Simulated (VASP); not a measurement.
Computed with LDA (Ceperley-Alder, Perdew-Zunger), VASP's LDA PAW potentials (set 64) (plane waves; VASP).

A VASP calculation is set up with these files.

INCAR:
```
! general
SYSTEM  = Ba
PREC    = Accurate
ENCUT   = 500
LREAL   = .FALSE.
LASPH   = .TRUE.

! electronic loop
EDIFF   = 1E-6
NELM    = 100
ALGO    = Normal
LMAXMIX = 4

! smearing
ISMEAR  = 1
SIGMA   = 0.1

! ions
IBRION  = 2
NSW     = 40
ISIF    = 3
EDIFFG  = -0.02
PSTRESS = 450

! output
LWAVE   = .FALSE.
LCHARG  = .FALSE.
```

**KPOINTS**
```
Automatic
0
gamma
 14 14 14
0 0 0
```

POSCAR:
```
Ba
1
   -1.7702129167     1.7702129167     1.7702129167
    1.7702129167    -1.7702129167     1.7702129167
    1.7702129167     1.7702129167    -1.7702129167
Ba
1
Direct
  0.0000000000   0.0000000000   0.0000000000
```

POTCAR, in this order: Ba_sv (LDA.64 set). Program: vasp_std.

The run wrote:

OSZICAR:
```
       N       E                     dE             d eps       ncg     rms          rms(c)
DAV:   1     0.447865436567E+02    0.44787E+02   -0.55655E+03  1872   0.103E+03
DAV:   2     0.166338187398E+00   -0.44620E+02   -0.43412E+02  2613   0.166E+02
DAV:   3    -0.627057111899E+00   -0.79340E+00   -0.77636E+00  2192   0.212E+01
DAV:   4    -0.634880837810E+00   -0.78237E-02   -0.78164E-02  2682   0.181E+00
DAV:   5    -0.634934394008E+00   -0.53556E-04   -0.53552E-04  2212   0.105E-01    0.138E+01
DAV:   6    -0.349469631820E+00    0.28546E+00   -0.26612E-01  2548   0.411E+00    0.723E+00
DAV:   7    -0.243965436249E+00    0.10550E+00   -0.26320E-01  2727   0.400E+00    0.480E-01
DAV:   8    -0.242514304823E+00    0.14511E-02   -0.35044E-03  2722   0.492E-01    0.144E-01
DAV:   9    -0.242541512708E+00   -0.27208E-04   -0.28863E-05  2751   0.397E-02    0.235E-02
DAV:  10    -0.242523091294E+00    0.18421E-04   -0.12036E-05  2737   0.276E-02    0.309E-03
DAV:  11    -0.242523086268E+00    0.50254E-08   -0.30981E-08  1120   0.165E-03
   1 F= 0.59896347E+01 E0= 0.59896876E+01  d E =0.598963E+01
```

### OUTCAR
```
------------------------ aborting loop because EDIFF is reached ----------------------------------------
  FORCE on cell =-STRESS in cart. coord.  units (eV):
  Direction    XX          YY          ZZ          XY          YZ          ZX
  --------------------------------------------------------------------------------------
  Total        6.2419385      6.2419385      6.2419385      0.0000000      0.0000000      0.0000000
  in kB      450.7062290    450.7062290    450.7062290      0.0000000      0.0000000      0.0000000
  external PRESSURE =       0.7062290 kB  Pullay stress =     450.0000000 kB
  volume of cell :       22.19
      direct lattice vectors                 reciprocal lattice vectors
    -1.770212917  1.770212917  1.770212917     0.000000000  0.282451899  0.282451899
     1.770212917 -1.770212917  1.770212917     0.282451899  0.000000000  0.282451899
     1.770212917  1.770212917 -1.770212917     0.282451899  0.282451899  0.000000000
 POSITION                                       TOTAL-FORCE (eV/Angst)
 -----------------------------------------------------------------------------------
      0.00000      0.00000      0.00000         0.000000      0.000000      0.000000
 -----------------------------------------------------------------------------------
    total drift:                                0.000000      0.000000      0.000000
  FREE ENERGIE OF THE ION-ELECTRON SYSTEM (eV)
  ---------------------------------------------------
  free  energy   TOTEN  =        -0.2425230863 eV

  energy  without entropy=       -0.2423644462  energy(sigma->0) =       -0.24247021
  enthalpy is  TOTEN    =         5.9896346772 eV   P V=        6.2321577635

 reached required accuracy - stopping structural energy minimisation
```
(Selected blocks of OUTCAR.)

The crystal is Ba in the bcc structure, which is held by symmetry here: real barium is bcc only at much lower pressures. It was relaxed first under an external pressure of 45 GPa.
